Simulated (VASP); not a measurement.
These are PBEsol GGA, VASP's PBE PAW potentials (set 64) (plane waves; VASP) values and carry that method's errors.

The input files of a VASP run:

INCAR:
```
ENCUT = 520   ! plane-wave cut-off (eV)
SIGMA = 0.1
ALGO = Normal
SYSTEM = ScB
ISMEAR = 1   ! Methfessel-Paxton
EDIFFG = -0.02
ISIF = 3   ! ions, shape and volume
LWAVE = .FALSE.
NELM = 100   ! most electronic steps
LCHARG = .FALSE.
LREAL = .FALSE.
LMAXMIX = 4
LASPH = .TRUE.
GGA = PS   ! PBEsol
PREC = Accurate
EDIFF = 1E-6
NSW = 60
IBRION = 2
```

POSCAR:
```
ScB
1.0
  3.1786068808   0.0000000000   0.0000000000
 -1.5893034404   2.7527544175   0.0000000000
  0.0000000000   0.0000000000   6.8313126580
Sc B
2 2
direct
  0.0000000000   0.0000000000   1.0000000000
  0.0000000000   0.0000000000   0.5000000000
  0.3333330000   0.6666670000   0.2500000000
  0.6666670000   0.3333330000   0.7500000000
```

**KPOINTS**
```
Automatic mesh
0
Gamma
10 10 4
0 0 0
```

POTCAR, in this order: Sc_sv B (PBE.64 set). Program: vasp_std.

### Question
Estimate the energy per atom (σ→0) and band gap (on the k-mesh).

### Answer

| Property | Value |
|---|---|
| energy per atom (σ→0) | -6492 meV/atom |
| band gap (on the k-mesh) | none (metal, semimetal or under 0.01 eV) |

**OSZICAR**
```
...
       N       E                     dE             d eps       ncg     rms          rms(c)
DAV:   1    -0.259686677572E+02   -0.22935E-02   -0.19707E-01  1918   0.786E+00    0.277E-01
DAV:   2    -0.259678564376E+02    0.81132E-03   -0.98181E-03  2452   0.153E+00    0.161E-01
DAV:   3    -0.259673080363E+02    0.54840E-03   -0.83866E-04  2598   0.373E-01    0.417E-02
DAV:   4    -0.259672840831E+02    0.23953E-04   -0.51929E-05  2696   0.891E-02    0.113E-02
DAV:   5    -0.259672816499E+02    0.24331E-05   -0.48396E-06  1552   0.245E-02    0.210E-03
DAV:   6    -0.259672816821E+02   -0.32126E-07   -0.33653E-07   858   0.972E-03
   2 F= -.25967282E+02 E0= -.25967441E+02  d E =-.907764E-03
```

The structure was generated: ScB was put into the NiAs type type (P6_3/mmc), which need not be its known phase. This run relaxes it. Symmetry was kept, so distortions that lower it aren't found. The start is the result of an earlier pass.
